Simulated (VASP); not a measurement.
OSZICAR of a VASP run on TiS2 (1T layered):

**OSZICAR**
```
       N       E                     dE             d eps       ncg     rms          rms(c)
DAV:   1     0.208208429134E+03    0.20821E+03   -0.12073E+04  2688   0.154E+03
DAV:   2    -0.669225970308E+00   -0.20888E+03   -0.20685E+03  2888   0.391E+02
DAV:   3    -0.226077034353E+02   -0.21938E+02   -0.21241E+02  4208   0.110E+02
DAV:   4    -0.232019609535E+02   -0.59426E+00   -0.59407E+00  3400   0.190E+01
DAV:   5    -0.232259812141E+02   -0.24020E-01   -0.24020E-01  4312   0.333E+00    0.158E+01
DAV:   6    -0.207942975355E+02    0.24317E+01   -0.37822E+01  3624   0.519E+01    0.110E+01
DAV:   7    -0.200392573776E+02    0.75504E+00   -0.18201E+01  3816   0.315E+01    0.611E+00
DAV:   8    -0.198772143571E+02    0.16204E+00   -0.35459E+00  3416   0.153E+01    0.283E+00
DAV:   9    -0.198148684173E+02    0.62346E-01   -0.54646E-01  3552   0.613E+00    0.550E-01
DAV:  10    -0.198157212994E+02   -0.85288E-03   -0.14795E-02  2912   0.108E+00    0.324E-01
DAV:  11    -0.198174094449E+02   -0.16881E-02   -0.13352E-02  4184   0.837E-01    0.317E-01
DAV:  12    -0.198158549060E+02    0.15545E-02   -0.91674E-03  3944   0.690E-01    0.712E-02
DAV:  13    -0.198158985303E+02   -0.43624E-04   -0.12954E-04  2888   0.104E-01    0.398E-02
DAV:  14    -0.198158763851E+02    0.22145E-04   -0.11445E-04  4304   0.798E-02    0.104E-02
DAV:  15    -0.198158761852E+02    0.19993E-06   -0.43377E-06  2944   0.151E-02    0.608E-03
DAV:  16    -0.198158761600E+02    0.25172E-07   -0.80792E-07  3784   0.568E-03
   1 F= -.21088627E+02 E0= -.21088781E+02  d E =-.210886E+02
       N       E                     dE             d eps       ncg     rms          rms(c)
DAV:   1    -0.198211934719E+02   -0.53173E-02   -0.71195E-01  2688   0.422E+00    0.462E-01
DAV:   2    -0.198236728471E+02   -0.24794E-02   -0.34649E-02  3144   0.137E+00    0.306E-01
DAV:   3    -0.198234000714E+02    0.27278E-03   -0.39343E-03  4032   0.527E-01    0.152E-01
DAV:   4    -0.198233210704E+02    0.79001E-04   -0.70417E-04  3392   0.180E-01    0.130E-01
DAV:   5    -0.198233023238E+02    0.18747E-04   -0.26402E-04  3152   0.123E-01    0.299E-02
DAV:   6    -0.198233006340E+02    0.16898E-05   -0.46882E-05  2904   0.479E-02    0.163E-02
DAV:   7    -0.198233000767E+02    0.55727E-06   -0.51292E-06  3440   0.188E-02    0.616E-03
DAV:   8    -0.198233000150E+02    0.61743E-07   -0.41290E-07  3184   0.569E-03
   2 F= -.21096633E+02 E0= -.21096791E+02  d E =-.800567E-02
       N       E                     dE             d eps       ncg     rms          rms(c)
DAV:   1    -0.198234408895E+02   -0.14081E-03   -0.13494E-01  2688   0.184E+00    0.211E-01
DAV:   2    -0.198239170022E+02   -0.47611E-03   -0.66005E-03  3160   0.596E-01    0.134E-01
DAV:   3    -0.198238638888E+02    0.53113E-04   -0.77397E-04  4008   0.231E-01    0.656E-02
DAV:   4    -0.198238480053E+02    0.15883E-04   -0.13946E-04  3432   0.807E-02    0.574E-02
DAV:   5    -0.198238433042E+02    0.47011E-05   -0.52146E-05  3144   0.539E-02    0.133E-02
DAV:   6    -0.198238428008E+02    0.50340E-06   -0.84629E-06  2888   0.207E-02    0.682E-03
DAV:   7    -0.198238425833E+02    0.21750E-06   -0.83189E-07  3440   0.780E-03    0.273E-03
DAV:   8    -0.198238425662E+02    0.17167E-07   -0.76354E-08  1776   0.245E-03
   3 F= -.21097420E+02 E0= -.21097581E+02  d E =-.879298E-02
       N       E                     dE             d eps       ncg     rms          rms(c)
DAV:   1    -0.198278832138E+02   -0.40406E-02   -0.19441E-01  2688   0.514E+00    0.428E-01
DAV:   2    -0.198267889198E+02    0.10943E-02   -0.40308E-02  3000   0.155E+00    0.374E-01
DAV:   3    -0.198251818311E+02    0.16071E-02   -0.14921E-02  3568   0.961E-01    0.145E-01
DAV:   4    -0.198247595608E+02    0.42227E-03   -0.18713E-03  3408   0.314E-01    0.548E-02
DAV:   5    -0.198247483125E+02    0.11248E-04   -0.14460E-04  3016   0.981E-02    0.236E-02
DAV:   6    -0.198247478555E+02    0.45704E-06   -0.15898E-05  3504   0.356E-02    0.784E-03
DAV:   7    -0.198247476615E+02    0.19394E-06   -0.31868E-06  3136   0.153E-02    0.281E-03
DAV:   8    -0.198247476986E+02   -0.37077E-07   -0.37253E-07  3040   0.501E-03
   4 F= -.21098627E+02 E0= -.21098753E+02  d E =-.120651E-02
       N       E                     dE             d eps       ncg     rms          rms(c)
DAV:   1    -0.198269573510E+02   -0.22097E-02   -0.13271E-01  2696   0.425E+00    0.352E-01
DAV:   2    -0.198262098581E+02    0.74749E-03   -0.27162E-02  2976   0.128E+00    0.307E-01
DAV:   3    -0.198251268040E+02    0.10831E-02   -0.10043E-02  3560   0.789E-01    0.120E-01
DAV:   4    -0.198248400701E+02    0.28673E-03   -0.12643E-03  3408   0.261E-01    0.448E-02
DAV:   5    -0.198248324556E+02    0.76145E-05   -0.97877E-05  3000   0.810E-02    0.193E-02
DAV:   6    -0.198248321938E+02    0.26175E-06   -0.10661E-05  3528   0.291E-02    0.646E-03
DAV:   7    -0.198248320448E+02    0.14900E-06   -0.22622E-06  3120   0.128E-02    0.224E-03
DAV:   8    -0.198248320674E+02   -0.22581E-07   -0.25382E-07  2536   0.420E-03
   5 F= -.21098962E+02 E0= -.21099076E+02  d E =-.154216E-02
```

Task: Which electronic solver shows in the log?

Result: It is blocked Davidson (ALGO = Normal, or the opening steps of other solvers). The INCAR had ALGO = Normal.

Task: Can the final energy be trusted as converged?

Result: Self-consistency was reached. It stopped with EDIFF = 1E-7, NELM = 100, NSW = 30 and EDIFFG = -0.01 after 5 ionic steps (PBE GGA with D3 dispersion (Becke-Johnson damping), plane waves, VASP's PBE PAW potentials (set 64)).

The compound is TiS2 in the 1T layered structure. This cell is one point of a volume scan, at 0.97 of the reference volume. Symmetry was kept, so distortions that lower it aren't found.
